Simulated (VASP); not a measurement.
Data:

```
Os
1.0
    4.34160     0.00000     0.00000
    0.00000     2.75542     0.00000
    0.00000     0.00000    29.45728
Os
12
Direct
  0.25000   0.50000   0.31059
  0.75000   0.00000   0.28813
  0.25000   0.00000   0.39147
  0.75000   0.50000   0.36478
  0.25000   0.50000   0.47293
  0.75000   0.00000   0.44631
  0.25000   0.00000   0.55369
  0.75000   0.50000   0.52707
  0.25000   0.50000   0.63522
  0.75000   0.00000   0.60853
  0.25000   0.00000   0.71187
  0.75000   0.50000   0.68941
```

Level of theory: PBE GGA, VASP's PBE PAW potentials (set 64) (plane waves; VASP 6.6.1). Run with PREC = Normal, 400 eV cut-off, 7×10×1 Γ-centred mesh, first-order Methfessel-Paxton smearing of 0.10 eV, potentials Os.

Unless said otherwise, spin-orbit coupling is left out, though it shifts the bands of the heavy elements here.

Problem. Estimate the energy per atom (σ→0), band gap (on the k-mesh) with the smallest direct gap where there is one.

Solution. 
The band gap (on the k-mesh) is none (metal, semimetal or under 0.01 eV) and the energy per atom (σ→0) comes out as -1043.6 kJ/mol of atoms.

Total energies compare only between runs with the same potentials, cut-off and functional.

The cell is a thin slab with vacuum, built from Os (hcp): (100) face.
